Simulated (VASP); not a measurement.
Energy against volume of NbN (rock salt). Computed with vdW-DF-cx, VASP's PBE PAW potentials (set 64) (plane waves; VASP). Settings: 520 eV cut-off, 14×14×14 Γ-centred mesh, first-order Methfessel-Paxton smearing of 0.10 eV, potentials Nb_sv N.

```tsv
V (Å³/atom)	E (eV/atom)
9.934	-8.51736
10.251	-8.55144
10.568	-8.56246
10.885	-8.55384
```

Problem. Fit these four points and predict the energy of the run at 11.202 Å³/atom.

Solution. A cubic in V^(−2/3), the third-order Birch-Murnaghan form, passes through the four points with V0 = 10.58 Å³/atom and B0 = 329 GPa, and gives -8.5284 eV/atom there. The run gave -8.5285 eV/atom, -0.1 meV/atom from the fit; all five points give B0 = 328 GPa.

The compound is NbN in the rock salt structure, the cubic δ form, which competes with hexagonal ones. It was relaxed first.
